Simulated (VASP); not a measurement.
Consider the following.

```xyz
2
Lattice="0.0000 2.2092 2.2092 2.2092 0.0000 2.2092 2.2092 2.2092 0.0000" Properties=species:S:1:pos:R:3 pbc="T T T"
Nb     0.0000     0.0000     0.0000
N      2.2092     2.2092     2.2092
```

The numbers are results of TPSS meta-GGA, VASP's PBE PAW potentials (set 64) (plane waves; VASP), not measurements. Settings: 520 eV cut-off, 16×16×16 Γ-centred mesh, tetrahedra with Blöchl corrections, potentials Nb_sv N.

Q: Tabulate the total density of states (states/eV per cell) against energy (eV; zero at the valence-band maximum or, without a gap, the Fermi level).

A: 
(E (eV), DOS (states/eV)): (-9.98, 0.00); (-9.62, 0.00); (-9.26, 0.00); (-8.90, 0.14); (-8.66, 0.26); (-8.30, 0.48); (-7.94, 0.96); (-7.58, 1.03); (-7.22, 1.05); (-6.86, 1.21); (-6.50, 2.53); (-6.14, 3.73); (-5.90, 2.90); (-5.54, 1.47); (-5.18, 1.03); (-4.82, 0.72); (-4.46, 0.50); (-4.10, 0.19); (-3.74, 0.18); (-3.38, 0.20); (-3.14, 0.24); (-2.78, 0.31); (-2.42, 0.39); (-2.06, 0.49); (-1.70, 0.59); (-1.34, 0.64); (-0.98, 0.71); (-0.62, 0.81); (-0.38, 0.92); (-0.02, 0.90); (0.34, 0.98); (0.70, 1.19); (1.06, 1.59); (1.42, 2.01); (1.78, 2.47); (2.14, 1.94); (2.38, 1.71); (2.74, 1.39); (3.10, 0.73); (3.46, 0.96)
Within 2 eV below the Fermi level the largest weight inside VASP's projection spheres is Nb d, then N p.

The compound is NbN in the rock salt structure, the cubic δ form, which competes with hexagonal ones. It was relaxed first.
